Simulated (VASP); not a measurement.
A convergence study with VASP on MoS2 (2H layered): one setting is varied, all else stays as given below, so the limit is that of these other settings. ε∞ is the independent-particle value.

```
CELL_PARAMETERS angstrom
      1.58000    -2.73664     0.00000
      1.58000     2.73664     0.00000
      0.00000     0.00000    12.30000
ATOMIC_POSITIONS crystal
  Mo 0.33333 0.66667 0.25000
  Mo 0.66667 0.33333 0.75000
  S  0.33333 0.66667 0.87900
  S  0.66667 0.33333 0.37900
  S  0.66667 0.33333 0.12100
  S  0.33333 0.66667 0.62100
```

Computed with PBE GGA, VASP's PBE PAW potentials (set 64) (plane waves; VASP 6.6.1). The tightest run used: 550 eV cut-off, 7×7×2 Γ-centred mesh, Gaussian smearing of 0.050 eV, potentials Mo_sv S.

```json
[
 {"setting": "NBANDS = 27", "mean ε∞": "4.09", "bands": "27"},
 {"setting": "NBANDS = 28", "mean ε∞": "6.61", "bands": "28"},
 {"setting": "NBANDS = 30", "mean ε∞": "9.21", "bands": "30"},
 {"setting": "NBANDS = 34", "mean ε∞": "12.37", "bands": "34"}
]
```

Q: These are the cheaper rows. Estimate the results at NBANDS = 154, and how far the last row shown lies from them.

A: 
```json
[
 {"quantity": "mean ε∞", "tightest run": "14.13", "last row shown is off by": "-1.76"}
]
```

The compound is MoS2 in the 2H layered structure. The cell was not relaxed at this level.
